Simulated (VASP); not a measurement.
**Ga$_{4}$As$_{3}$Sb (ordered alloy cell): computed properties**

Computed with PBEsol GGA, VASP's PBE PAW potentials (set 64) (plane waves; VASP 6.6.1).

```yaml
space_group: R3m (160)
cell: a = b = 4.0827 Å, c = 40.0530 Å, α = β = 90.00°, γ = 120.00°
volume_per_atom: 24.09 Å³/atom
band gap (over mesh and band path): none (metal, semimetal or under 0.01 eV)
density: 5.39 g/cm³
```

```cif
data_As9Ga12Sb3
_chemical_formula_sum 'Ga12 Sb3 As9'
_space_group_name_H-M_alt 'R3m :H'
_space_group_IT_number 160
_space_group_name_Hall 'R 3 -2"'
_cell_length_a 4.08273
_cell_length_b 4.08273
_cell_length_c 40.05302
_cell_angle_alpha 90.000
_cell_angle_beta 90.000
_cell_angle_gamma 120.000
loop_
_atom_site_label
_atom_site_type_symbol
_atom_site_symmetry_multiplicity
_atom_site_Wyckoff_symbol
_atom_site_fract_x
_atom_site_fract_y
_atom_site_fract_z
_atom_site_occupancy
Ga1 Ga 3 a 0.00000 0.00000 0.00401 1
Ga2 Ga 3 a 0.00000 0.00000 0.24629 1
Ga3 Ga 3 a 0.00000 0.00000 0.49876 1
Ga4 Ga 3 a 0.00000 0.00000 0.75117 1
Sb1 Sb 3 a 0.00000 0.00000 0.31218 1
As1 As 3 a 0.00000 0.00000 0.56008 1
As2 As 3 a 0.00000 0.00000 0.81253 1
As3 As 3 a 0.00000 0.00000 0.06499 1
```
(The calculation used a cell of 8 atoms; values per cell refer to that cell.)

Unless said otherwise, spin-orbit coupling is left out, though it shifts the bands of the heavy elements here.

The structure was generated: Ga4As3Sb was put into an ordered model structure (R3m), which need not be its known phase. It was relaxed first. Symmetry was kept, so distortions that lower it aren't found.
